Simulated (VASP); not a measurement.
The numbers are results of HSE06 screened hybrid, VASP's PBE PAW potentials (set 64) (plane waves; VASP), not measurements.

The input files of a VASP run:

File KPOINTS:
```
Automatic mesh
0
Gamma
5 5 8
0 0 0
```

File POSCAR:
```
SiO2
1
    4.2543360000     0.0000000000     0.0000000000
    0.0000000000     4.2543360000     0.0000000000
    0.0000000000     0.0000000000     2.7069570000
Si O
2 4
Direct
  0.5000000000   0.5000000000   0.5000000000
  0.0000000000   0.0000000000   0.0000000000
  0.6931600000   0.6931600000   0.0000000000
  0.3068400000   0.3068400000   0.0000000000
  0.8068400000   0.1931600000   0.5000000000
  0.1931600000   0.8068400000   0.5000000000
```

INCAR:
```
AEXX=0.25
ALGO=Normal
EDIFF=1E-6
ENCUT=400
GGA=PE
HFSCREEN=0.2
ISIF=2
ISMEAR=0
ISYM=3
LASPH=.True.
LCHARG=.False.
LHFCALC=.True.
LREAL=.False.
LWAVE=.False.
NELM=100
PREC=Accurate
PRECFOCK=Fast
SIGMA=0.01
SYSTEM=SiO2
```

POTCAR, in this order: Si O (PBE.64 set). Program: vasp_std.

At this cut-off the stress carries a Pulay error, which pulls relaxed volumes low.

Task: What does the run give for the energy per atom (σ→0), pressure, largest force, band gap (on the k-mesh)?

Result: 
The energy per atom (σ→0) is -923.0 kJ/mol-atom, the band gap (on the k-mesh) comes out as 6.82 eV and the pressure is -23.08 GPa. The largest force is 0.284 eV/Å.

File OSZICAR:
```
...
DAV:  13    -0.573973248464E+02   -0.15050E-04   -0.92080E-05  1400   0.919E-02    0.141E-01
DAV:  14    -0.573973453290E+02   -0.20483E-04   -0.26354E-05  1392   0.578E-02    0.855E-02
DAV:  15    -0.573973596436E+02   -0.14315E-04   -0.11322E-05  1396   0.386E-02    0.524E-02
DAV:  16    -0.573973676748E+02   -0.80312E-05   -0.44649E-06  1376   0.238E-02    0.327E-02
DAV:  17    -0.573973716915E+02   -0.40167E-05   -0.17665E-06   888   0.150E-02    0.206E-02
DAV:  18    -0.573973736310E+02   -0.19395E-05   -0.90112E-07   780   0.111E-02    0.132E-02
DAV:  19    -0.573973745249E+02   -0.89395E-06   -0.32985E-07   728   0.661E-03
   1 F= -.57397375E+02 E0= -.57397375E+02  d E =-.155334E-33
```

The structure is stishovite, the rutile-type high-pressure phase of SiO2, with its cell scaled from a computed database's entry; how it stands against other phases isn't given here. The cell was not relaxed at this level, so the pressure is not that of the equilibrium crystal.
